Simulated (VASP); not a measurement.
# Si (P1) in VASP: a series of runs, part 2 of 2

VASP 6.6.1. The steps go on from the part before.

### 3 Single point, PBEsol

Input file INCAR:

```
SYSTEM = Si
PREC = Accurate
ENCUT = 520
EDIFF = 1E-6
ISMEAR = -1
SIGMA = 0.3
LREAL = Auto
LASPH = .True.
NELM = 100
ALGO = Normal
ISIF = 2
LWAVE = .False.
LCHARG = .True.
GGA = PS
LELF = .True.
LVHAR = .True.
NBANDS = 46
```

Input file KPOINTS:

```
regular mesh
0
Gamma
  2 2 2
  0 0 0
```

Input file POSCAR:

```
Si
1.0
    0.0000000000      5.6889540000      5.6889540000
    5.6889540000      0.0000000000      5.6889540000
    5.6889540000      5.6889540000      0.0000000000
Si
16
Direct
   -0.0775362219      0.0760772543      0.0168923848
    0.1740390237      0.0740382151      0.0647394934
    0.0114520174      0.1240737752      0.4089416086
    0.1437522610      0.0911415350      0.6382895696
    0.0180876836      0.3904232659      0.0885927360
    0.0557395964      0.6671876763      0.0787139428
   -0.0319127207      0.5322859000      0.4435525406
    0.1086755140      0.5711155337      0.6037928941
    0.5366891699     -0.0398667312      0.0306734771
    0.5448892714      0.1591593112      0.1989733086
    0.5509800220     -0.0529271286      0.5661497702
    0.6217223764      0.1615850647      0.6270309094
    0.4728549396      0.5405651021      0.0356568185
    0.6465863496      0.6158249829      0.1424866504
    0.4434207062      0.5201483436      0.5249471168
    0.5961552862      0.6082488978      0.6334380626
```

Potentials or basis: VASP PAW PBE potentials, release 64 (Si).

Started as:

```console
$ cat potpaw_PBE.64/Si/POTCAR > POTCAR
$ mpirun -np 1 vasp_std > vasp.out
```

OUTCAR:

```text
SYSTEM = Si
   PREC = Accurate
   ENCUT = 520
   EDIFF = 1E-6
   ISMEAR = -1
   LREAL = Auto
   LASPH = .True.
   NELM = 100
   ISIF = 2
   GGA = PS

 ion  position               nearest neighbor table
   1  0.922  0.076  0.017-   2 2.23  10 2.51   4 2.62   6 2.75
   2  0.174  0.074  0.065-   1 2.23   5 2.27   9 2.49   3 2.55
   3  0.011  0.124  0.409-   5 2.39   4 2.41   2 2.55  12 2.66
   4  0.144  0.091  0.638-   3 2.41   1 2.62  11 2.72   7 2.95
   5  0.018  0.390  0.089-   2 2.27   6 2.35   3 2.39  14 2.55
   6  0.056  0.667  0.079-   5 2.35   7 2.41   1 2.75  13 2.86
   7  0.968  0.532  0.444-   8 2.29   6 2.41  16 2.49   4 2.95
   8  0.109  0.571  0.604-   7 2.29  15 2.30
   9  0.537  0.960  0.031-  14 2.26   2 2.49  10 2.60  12 2.70
  10  0.545  0.159  0.199-   1 2.51  13 2.54  11 2.58   9 2.60
  11  0.551  0.947  0.566-  16 2.36  12 2.38  10 2.58   4 2.72
  12  0.622  0.162  0.627-  11 2.38  15 2.39   3 2.66   9 2.70
  13  0.473  0.541  0.036-  14 2.37  10 2.54  16 2.71   6 2.86
  14  0.647  0.616  0.142-   9 2.26  13 2.37   5 2.55  15 2.57
  15  0.443  0.520  0.525-   8 2.30  16 2.31  12 2.39  14 2.57
  16  0.596  0.608  0.633-  15 2.31  11 2.36   7 2.49  13 2.71

  LATTYP: Found a face centered cubic cell.
[... 202 lines left out ...]
      1      -6.8881      2.00000
      2      -5.4393      2.00000
      3      -4.6919      2.00000
      4      -4.5644      2.00000
      5      -4.3632      2.00000
      6      -3.7273      2.00000
[... 365 lines left out ...]
     43       7.8073      0.00005
     44       8.0431      0.00002
 [bands above 44 left out]

------------------------ aborting loop because EDIFF is reached ----------------------------------------

  FORCE on cell =-STRESS in cart. coord.  units (eV):
  Direction    XX          YY          ZZ          XY          YZ          ZX
  --------------------------------------------------------------------------------------
  -------------------------------------------------------------------------------------
  Total      -16.4735347    -16.4357795    -16.1902505      0.0797133      1.7265567      6.0549215
  in kB      -71.6753983    -71.5111277    -70.4428452      0.3468279      7.5121483     26.3446138
  external PRESSURE =     -71.2097904 kB  Pullay stress =       0.0000000 kB

 VOLUME and BASIS-vectors are now :
 -----------------------------------------------------------------------------
  energy-cutoff  :      520.00
  volume of cell :      368.24
      direct lattice vectors                 reciprocal lattice vectors
     0.000000000  5.688954000  5.688954000    -0.087889619  0.087889619  0.087889619
     5.688954000  0.000000000  5.688954000     0.087889619 -0.087889619  0.087889619
     5.688954000  5.688954000  0.000000000     0.087889619  0.087889619 -0.087889619

 POSITION                                       TOTAL-FORCE (eV/Angst)
 -----------------------------------------------------------------------------------
      0.52890      5.34395      5.68065        -1.634151     -0.956131     -1.094524
      0.78950      1.35840      1.41130        -0.245747      1.827369      0.333583
      3.03230      2.39160      0.77100         0.463471     -0.008290     -0.976621
      4.14970      4.44900      1.33630         0.845745      0.240905      0.668075
      2.72510      0.60690      2.32400         1.170759     -1.553685      0.540350
      4.24340      0.76490      4.11270         0.632797      0.976506      1.300386
[... 8 lines left out ...]
      5.94550      5.50900      5.48170        -1.367231     -0.376296      0.559531
      7.06390      6.99510      6.85180         0.947108      1.689726      0.591001
 -----------------------------------------------------------------------------------
    total drift:                                0.001392     -0.002617      0.003327

  FREE ENERGIE OF THE ION-ELECTRON SYSTEM (eV)
  ---------------------------------------------------
  free  energy   TOTEN  =       -82.6829041675 eV

  energy  without entropy=      -80.5469260763  energy(sigma->0) =      -81.61491512
```

stdout:

```text
POSCAR found type information on POSCAR Si
 POSCAR found :  1 types and      16 ions
 scaLAPACK will be used
 -----------------------------------------------------------------------------
|                                                                             |
|                                                                             |
|     You enforced a specific xc type in the INCAR file but a different       |
|     I HOPE YOU KNOW WHAT YOU ARE DOING!                                     |
|                                                                             |
 -----------------------------------------------------------------------------

 LDA part: xc-table for (Slater+PW92), standard interpolation
 POSCAR, INCAR and KPOINTS ok, starting setup
 FFT: planning ... GRIDC
 FFT: planning ... GRID_SOFT
 FFT: planning ... GRID
 WAVECAR not read
 entering main loop
```

It took 3.3 min on 1 thread of Intel Xeon Platinum 8488C (Sapphire Rapids), shared host; peak memory 0.47 GiB.

Results:

| Quantity | Value |
| --- | --- |
| Free energy | -82.6829 eV |
| Pressure | -7.1 GPa |
| Largest force | 2.394 eV/Å |
| Band gap on the k mesh | zero (band 32 reaches 4.86 eV, above the bottom of band 33 at 4.56 eV) |

Forces in eV/Å, atoms in the order of the input:
```
Si  -1.634 -0.956 -1.095
Si  -0.246  1.827  0.334
Si   0.463 -0.008 -0.977
Si   0.846  0.241  0.668
Si   1.171 -1.554  0.540
Si   0.633  0.977  1.300
Si  -0.413 -0.019 -0.910
Si   0.836  0.214 -0.479
Si   1.077 -1.486  1.537
Si  -0.672  0.339  0.226
Si   0.324 -2.249 -0.143
Si  -0.359  1.438 -0.061
Si  -1.012 -1.200 -1.028
Si  -0.593  1.122 -1.064
Si  -1.367 -0.376  0.560
Si   0.947  1.690  0.591
```

Stress tensor (GPa, compression positive):
```
-7.17  0.03  2.63
 0.03 -7.15  0.75
 2.63  0.75 -7.04
```

Caveat: the k points lie up to 0.48 Å⁻¹ apart; the PAW data sets were made with another functional, which shifts forces and pressure a little.
